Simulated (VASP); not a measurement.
Computed with PBE GGA, VASP's PBE PAW potentials (set 64) (plane waves; VASP).

VASP input:

POSCAR:
```
Pt16F
1.0
  5.6097938055   0.0000000000   0.0000000000
  0.0000000000   5.6097938055   0.0000000000
  0.0000000000   0.0000000000  20.1169541758
Pt F
16 1
direct
  0.2500000000   0.2500000000   0.3521130000
  0.7500000000   0.2500000000   0.3521130000
  0.2500000000   0.7500000000   0.3521130000
  0.7500000000   0.7500000000   0.3521130000
  0.0000000000   0.0000000000   0.4507040000
  0.5000000000   0.0000000000   0.4507040000
  0.0000000000   0.5000000000   0.4507040000
  0.5000000000   0.5000000000   0.4507040000
  0.2500000000   0.2500000000   0.5492960000
  0.7500000000   0.2500000000   0.5492960000
  0.2500000000   0.7500000000   0.5492960000
  0.7500000000   0.7500000000   0.5492960000
  0.0000000000   0.0000000000   0.6478870000
  0.5000000000   0.0000000000   0.6478870000
  0.0000000000   0.5000000000   0.6478870000
  0.5000000000   0.5000000000   0.6478870000
  0.2500000000   0.0000000000   0.7206990000
```

**INCAR**
```
# general
SYSTEM  = Pt16F
PREC    = Normal
ENCUT   = 400
LREAL   = .False.   # projection in real space or not
LASPH   = .True.

# electronic loop
EDIFF   = 1E-5
NELM    = 100   # most electronic steps
NELMIN  = 4
ALGO    = Normal   # blocked Davidson
LMAXMIX = 6

# smearing
ISMEAR  = 1
SIGMA   = 0.1   # width (eV)

# functional
GGA     = PE   # PBE

# ions
IBRION  = 2
NSW     = 50   # most ionic steps
ISIF    = 2
EDIFFG  = -0.03   # ionic stop

# output
LWAVE   = .True.
LCHARG  = .False.

# other
LDIPOL  = .True.
IDIPOL  = 3
DIPOL   = 0.5 0.5 0.5
```

KPOINTS:
```
Automatic
0
gamma
 5 5 1
0 0 0
```

POTCAR, in this order: Pt F (PBE.64 set). Program: vasp_std.

What VASP printed:

File OSZICAR:
```
...
DAV:  11    -0.942735770355E+02    0.38296E-05   -0.23112E-05  1068   0.191E-02
   4 F= -.94273577E+02 E0= -.94273567E+02  d E =-.343712E-01
       N       E                     dE             d eps       ncg     rms          rms(c)
DAV:   1    -0.942720564418E+02    0.15244E-02   -0.21507E+01  1800   0.118E+01    0.839E-01
DAV:   2    -0.943630475400E+02   -0.90991E-01   -0.47548E-01  1968   0.266E+00    0.304E+00
DAV:   3    -0.943027197456E+02    0.60328E-01   -0.16692E-01  1968   0.170E+00    0.786E-01
DAV:   4    -0.943083354441E+02   -0.56157E-02   -0.53984E-02  2056   0.110E+00    0.138E+00
DAV:   5    -0.942962585246E+02    0.12077E-01   -0.23350E-02  2032   0.639E-01    0.416E-01
DAV:   6    -0.942967840015E+02   -0.52548E-03   -0.10008E-02  2040   0.396E-01    0.416E-01
DAV:   7    -0.942958998497E+02    0.88415E-03   -0.39929E-03  1952   0.302E-01    0.142E-01
DAV:   8    -0.942957296883E+02    0.17016E-03   -0.68690E-04  2044   0.112E-01    0.940E-02
DAV:   9    -0.942957186125E+02    0.11076E-04   -0.14119E-04  2032   0.599E-02    0.926E-02
DAV:  10    -0.942956828738E+02    0.35739E-04   -0.94558E-05  1912   0.365E-02    0.685E-02
DAV:  11    -0.942956658001E+02    0.17074E-04   -0.33149E-05  1148   0.265E-02    0.411E-02
DAV:  12    -0.942956641127E+02    0.16874E-05   -0.14783E-05   988   0.187E-02
   5 F= -.94295664E+02 E0= -.94295201E+02  d E =-.564583E-01
       N       E                     dE             d eps       ncg     rms          rms(c)
DAV:   1    -0.942952385282E+02    0.42727E-03   -0.12235E+00  1804   0.282E+00    0.201E-01
DAV:   2    -0.942995618724E+02   -0.43233E-02   -0.24124E-02  1992   0.596E-01    0.656E-01
DAV:   3    -0.942969422728E+02    0.26196E-02   -0.79125E-03  1976   0.370E-01    0.178E-01
DAV:   4    -0.942973017393E+02   -0.35947E-03   -0.34262E-03  2072   0.266E-01    0.331E-01
DAV:   5    -0.942966190688E+02    0.68267E-03   -0.12954E-03  2064   0.153E-01    0.104E-01
DAV:   6    -0.942966554480E+02   -0.36379E-04   -0.59506E-04  2036   0.105E-01    0.104E-01
DAV:   7    -0.942966015661E+02    0.53882E-04   -0.24666E-04  1968   0.798E-02    0.341E-02
DAV:   8    -0.942965925894E+02    0.89767E-05   -0.41305E-05  1272   0.280E-02
   6 F= -.94296593E+02 E0= -.94296036E+02  d E =-.573867E-01
       N       E                     dE             d eps       ncg     rms          rms(c)
DAV:   1    -0.942949177764E+02    0.16838E-02   -0.17078E+01  1800   0.108E+01    0.696E-01
DAV:   2    -0.943283936205E+02   -0.33476E-01   -0.26984E-01  1968   0.191E+00    0.125E+00
DAV:   3    -0.943421360175E+02   -0.13742E-01   -0.16715E-01  1992   0.166E+00    0.184E+00
DAV:   4    -0.943172620419E+02    0.24874E-01   -0.86220E-02  2112   0.125E+00    0.546E-01
DAV:   5    -0.943151482635E+02    0.21138E-02   -0.71741E-03  2032   0.348E-01    0.236E-01
DAV:   6    -0.943155965883E+02   -0.44832E-03   -0.57064E-03  2008   0.344E-01    0.318E-01
DAV:   7    -0.943149843903E+02    0.61220E-03   -0.28660E-03  1968   0.257E-01    0.117E-01
DAV:   8    -0.943148942692E+02    0.90121E-04   -0.45795E-04  2040   0.985E-02    0.596E-02
DAV:   9    -0.943148752708E+02    0.18998E-04   -0.12531E-04  1984   0.563E-02    0.438E-02
DAV:  10    -0.943148577103E+02    0.17561E-04   -0.29233E-05  1088   0.265E-02    0.273E-02
DAV:  11    -0.943148522356E+02    0.54747E-05   -0.23753E-05  1100   0.210E-02
   7 F= -.94314852E+02 E0= -.94313775E+02  d E =-.182596E-01
       N       E                     dE             d eps       ncg     rms          rms(c)
DAV:   1    -0.943148283323E+02    0.29378E-04   -0.38727E-01  1800   0.163E+00    0.109E-01
DAV:   2    -0.943155801998E+02   -0.75187E-03   -0.61101E-03  1968   0.288E-01    0.184E-01
DAV:   3    -0.943159971017E+02   -0.41690E-03   -0.40180E-03  2000   0.261E-01    0.303E-01
DAV:   4    -0.943153485869E+02    0.64851E-03   -0.21862E-03  2088   0.202E-01    0.935E-02
DAV:   5    -0.943152936582E+02    0.54929E-04   -0.17582E-04  2024   0.554E-02    0.382E-02
DAV:   6    -0.943153065019E+02   -0.12844E-04   -0.13196E-04  1948   0.544E-02    0.497E-02
DAV:   7    -0.943152930994E+02    0.13402E-04   -0.64459E-05  1392   0.399E-02    0.180E-02
DAV:   8    -0.943152913203E+02    0.17791E-05   -0.11773E-05   968   0.159E-02
   8 F= -.94315291E+02 E0= -.94314131E+02  d E =-.186987E-01
       N       E                     dE             d eps       ncg     rms          rms(c)
DAV:   1    -0.943152782672E+02    0.14832E-04   -0.19103E-02  1808   0.362E-01    0.261E-02
DAV:   2    -0.943153332900E+02   -0.55023E-04   -0.35964E-04  1984   0.722E-02    0.639E-02
DAV:   3    -0.943153368428E+02   -0.35529E-05   -0.27605E-04  1444   0.700E-02    0.670E-02
DAV:   4    -0.943153039514E+02    0.32891E-04   -0.10021E-04  1200   0.427E-02    0.173E-02
DAV:   5    -0.943153030615E+02    0.88994E-06   -0.84484E-06   980   0.118E-02
   9 F= -.94315303E+02 E0= -.94314129E+02  d E =-.187105E-01
       N       E                     dE             d eps       ncg     rms          rms(c)
DAV:   1    -0.943156388367E+02   -0.33489E-03   -0.19555E+00  1800   0.378E+00    0.312E-01
DAV:   2    -0.943769867485E+02   -0.61348E-01   -0.18202E-01  1952   0.176E+00    0.289E+00
DAV:   3    -0.943225479173E+02    0.54439E-01   -0.82459E-02  1984   0.117E+00    0.840E-01
DAV:   4    -0.943199489473E+02    0.25990E-02   -0.81954E-03  2108   0.398E-01    0.562E-01
DAV:   5    -0.943181004098E+02    0.18485E-02   -0.32671E-03  2012   0.267E-01    0.206E-01
DAV:   6    -0.943181267640E+02   -0.26354E-04   -0.79383E-04  2060   0.123E-01    0.168E-01
DAV:   7    -0.943180307524E+02    0.96012E-04   -0.35774E-04  2072   0.978E-02    0.103E-01
DAV:   8    -0.943179922756E+02    0.38477E-04   -0.92770E-05  1924   0.481E-02    0.614E-02
DAV:   9    -0.943179905642E+02    0.17114E-05   -0.30116E-05  1116   0.281E-02
  10 F= -.94317991E+02 E0= -.94316819E+02  d E =-.268750E-02
       N       E                     dE             d eps       ncg     rms          rms(c)
DAV:   1    -0.943179984668E+02   -0.61912E-05   -0.78659E-02  1800   0.758E-01    0.731E-02
DAV:   2    -0.943185345513E+02   -0.53608E-03   -0.24950E-03  1980   0.195E-01    0.263E-01
DAV:   3    -0.943182105767E+02    0.32397E-03   -0.42646E-04  1960   0.853E-02    0.132E-01
DAV:   4    -0.943182778674E+02   -0.67291E-04   -0.28299E-04  1988   0.871E-02    0.166E-01
DAV:   5    -0.943181098493E+02    0.16802E-03   -0.26365E-04  1760   0.749E-02    0.492E-02
DAV:   6    -0.943181107524E+02   -0.90303E-06   -0.45999E-05  1456   0.306E-02
  11 F= -.94318111E+02 E0= -.94316935E+02  d E =-.280769E-02
       N       E                     dE             d eps       ncg     rms          rms(c)
DAV:   1    -0.943180963407E+02    0.13509E-04   -0.13857E-02  1804   0.320E-01    0.375E-02
DAV:   2    -0.943181486994E+02   -0.52359E-04   -0.31820E-04  1916   0.659E-02    0.778E-02
DAV:   3    -0.943181260670E+02    0.22632E-04   -0.28036E-05  1060   0.226E-02    0.462E-02
DAV:   4    -0.943181494924E+02   -0.23425E-04   -0.57475E-05  1272   0.377E-02    0.742E-02
DAV:   5    -0.943181194052E+02    0.30087E-04   -0.45681E-05  1152   0.333E-02    0.272E-02
DAV:   6    -0.943181182909E+02    0.11143E-05   -0.83513E-06   960   0.130E-02
  12 F= -.94318118E+02 E0= -.94316949E+02  d E =-.281523E-02
       N       E                     dE             d eps       ncg     rms          rms(c)
DAV:   1    -0.943181177697E+02    0.16356E-05   -0.14202E-01  1800   0.981E-01    0.705E-02
DAV:   2    -0.943183249219E+02   -0.20715E-03   -0.22029E-03  1892   0.176E-01    0.730E-02
DAV:   3    -0.943186524846E+02   -0.32756E-03   -0.14493E-03  2056   0.157E-01    0.226E-01
DAV:   4    -0.943182941766E+02    0.35831E-03   -0.77235E-04  2032   0.116E-01    0.411E-02
DAV:   5    -0.943182914692E+02    0.27074E-05   -0.94045E-05  1964   0.481E-02
  13 F= -.94318291E+02 E0= -.94317144E+02  d E =-.173178E-03
```

OUTCAR:
```
------------------------ aborting loop because EDIFF is reached ----------------------------------------
  FORCE on cell =-STRESS in cart. coord.  units (eV):
  Direction    XX          YY          ZZ          XY          YZ          ZX
  --------------------------------------------------------------------------------------
  Total       -9.8790048    -11.2425586     -1.5711686      0.0000000      0.0000000      0.0000000
  in kB      -25.0015972    -28.4524534     -3.9762836      0.0000000      0.0000000      0.0000000
  external PRESSURE =     -19.1434447 kB  Pullay stress =       0.0000000 kB
  volume of cell :      633.08
      direct lattice vectors                 reciprocal lattice vectors
     5.609793805  0.000000000  0.000000000     0.178259671  0.000000000  0.000000000
     0.000000000  5.609793805  0.000000000     0.000000000  0.178259671  0.000000000
     0.000000000  0.000000000 20.116954176     0.000000000  0.000000000  0.049709314
 POSITION                                       TOTAL-FORCE (eV/Angst)
 -----------------------------------------------------------------------------------
      1.40245      1.39412      7.13681         0.000000      0.004491      0.011110
      4.20735      1.39952      7.14559         0.000000      0.002685      0.006940
      1.40245      4.21568      7.13681        -0.000000     -0.004491      0.011110
      4.20735      4.21027      7.14559        -0.000000     -0.002685      0.006940
      0.00100      0.00000      9.07142         0.001104      0.000000     -0.001992
      2.80390      0.00000      9.07142        -0.001104      0.000000     -0.001992
      0.00223      2.80490      9.06879         0.000059      0.000000      0.007166
      2.80267      2.80490      9.06879        -0.000059      0.000000      0.007166
      1.40245      1.38698     11.03647         0.000000      0.008233     -0.004460
      4.20735      1.38483     11.02538         0.000000      0.008514     -0.012310
      1.40245      4.22282     11.03647         0.000000     -0.008233     -0.004460
      4.20735      4.22496     11.02538         0.000000     -0.008514     -0.012310
      5.51605      0.00000     13.03031         0.023076      0.000000     -0.007996
      2.89864      0.00000     13.03031        -0.023076      0.000000     -0.007996
      0.00266      2.80490     12.92154        -0.000393      0.000000      0.007706
      2.80224      2.80490     12.92154         0.000393      0.000000      0.007706
      1.40245      0.00000     14.56130         0.000000      0.000000     -0.012329
 -----------------------------------------------------------------------------------
    total drift:                                0.000000      0.000000      0.000049
  FREE ENERGIE OF THE ION-ELECTRON SYSTEM (eV)
  ---------------------------------------------------
  free  energy   TOTEN  =       -94.3182914692 eV

  energy  without entropy=      -94.3148486981  energy(sigma->0) =      -94.31714388

 reached required accuracy - stopping structural energy minimisation
```
(Selected blocks of OUTCAR.)

### CONTCAR
```
Pt16F
   1.00000000000000
     5.6097938054999998    0.0000000000000000    0.0000000000000000
     0.0000000000000000    5.6097938054999998    0.0000000000000000
     0.0000000000000000    0.0000000000000000   20.1169541758000001
  Pt              F
    16     1
Direct
     0.2500000000000000    0.2485145750433932    0.3547659951748646
     0.7500000000000000    0.2494788509446090    0.3552023003649629
     0.2500000000000000    0.7514854249566068    0.3547659951748646
     0.7500000000000000    0.7505211490553911    0.3552023003649629
     0.0001776902448588    0.0000000000000000    0.4509339063552520
     0.4998223097551412    0.0000000000000000    0.4509339063552520
     0.0003972223427221    0.5000000000000000    0.4508034793065708
     0.4996027776572780    0.5000000000000000    0.4508034793065708
     0.2500000000000000    0.2472419233402416    0.5486151523805826
     0.7500000000000000    0.2468596184426199    0.5480640020674820
     0.2500000000000000    0.7527580766597585    0.5486151523805826
     0.7500000000000000    0.7531403815573799    0.5480640020674820
     0.9832892215558374    0.0000000000000000    0.6477278270307437
     0.5167107784441626    0.0000000000000000    0.6477278270307437
     0.0004742716109500    0.5000000000000000    0.6423207477299371
     0.4995257283890500    0.5000000000000000    0.6423207477299371
     0.2500000000000000    0.0000000000000000    0.7238321791792123
```

Only the atoms were relaxed. The cell was held fixed (ISIF = 2), so stress remains at the end.

The cell is a thin slab with vacuum, built from Pt (fcc): (100) face, F adsorbed.
